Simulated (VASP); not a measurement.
OSZICAR of a VASP run on HgSe (zinc blende):

OSZICAR:
```
       N       E                     dE             d eps       ncg     rms          rms(c)
DAV:   1     0.943560917438E+02    0.94356E+02   -0.74718E+03   942   0.993E+02
DAV:   2    -0.212049356102E+01   -0.96477E+02   -0.91513E+02  1035   0.258E+02
DAV:   3    -0.578560559057E+01   -0.36651E+01   -0.36534E+01  1090   0.518E+01
DAV:   4    -0.580287922639E+01   -0.17274E-01   -0.17272E-01   995   0.361E+00
DAV:   5    -0.580297901905E+01   -0.99793E-04   -0.99791E-04  1095   0.253E-01    0.844E+00
DAV:   6    -0.551318343169E+01    0.28980E+00   -0.59838E-01  1220   0.123E+01    0.639E+00
DAV:   7    -0.549705760362E+01    0.16126E-01   -0.12993E-01   970   0.305E+00    0.267E+00
DAV:   8    -0.549365246755E+01    0.34051E-02   -0.18294E-02   940   0.198E+00    0.216E-01
DAV:   9    -0.549331738273E+01    0.33508E-03   -0.19284E-03  1040   0.715E-01    0.623E-02
DAV:  10    -0.549330160211E+01    0.15781E-04   -0.12639E-04   970   0.125E-01    0.309E-02
DAV:  11    -0.549330428486E+01   -0.26827E-05   -0.55535E-05  1005   0.104E-01    0.257E-02
DAV:  12    -0.549330049412E+01    0.37907E-05   -0.12906E-05  1008   0.558E-02    0.573E-03
DAV:  13    -0.549330055151E+01   -0.57383E-07   -0.66357E-07   475   0.620E-03
   1 F= -.54933006E+01 E0= -.54933889E+01  d E =-.549330E+01
```

### Question
Which electronic solver shows in the log?

### Answer
It is blocked Davidson (ALGO = Normal, or the opening steps of other solvers). The INCAR had ALGO = Normal.

### Question
Can the final energy be trusted as converged?

### Answer
Self-consistency was reached. It stopped with EDIFF = 1E-6, NELM = 100, NSW = 60 and EDIFFG = -0.01 after 1 ionic step (LDA (Ceperley-Alder, Perdew-Zunger), plane waves, VASP's LDA PAW potentials (set 64)).

The compound is HgSe in the zinc blende structure. Cell and positions were free to relax in this run (ISIF = 3), and the starting cell (a = 6.08 Å) already met the stopping criterion. The start is the result of an earlier pass.
